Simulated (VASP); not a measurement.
These are PBEsol GGA, VASP's PBE PAW potentials (set 64) (plane waves; VASP 6.6.1) values and carry that method's errors.

Gaps are without spin-orbit coupling.

```
Quantity                                               Value
---------------------------------------------  -------------
volume per atom                                19.63 Å³/atom
band gap (over mesh and band path)                   6.67 eV
smallest direct gap (over mesh and band path)        6.76 eV
```

Problem. Which relaxed crystal gives these values?
A. BaF2, Fm-3m (225)
B. Bi2CaMg2, P-3m1 (164)
C. Ag2S, P2_1/m (11)
D. GaS, R-3m (166)

Solution. A, BaF2, Fm-3m (225)
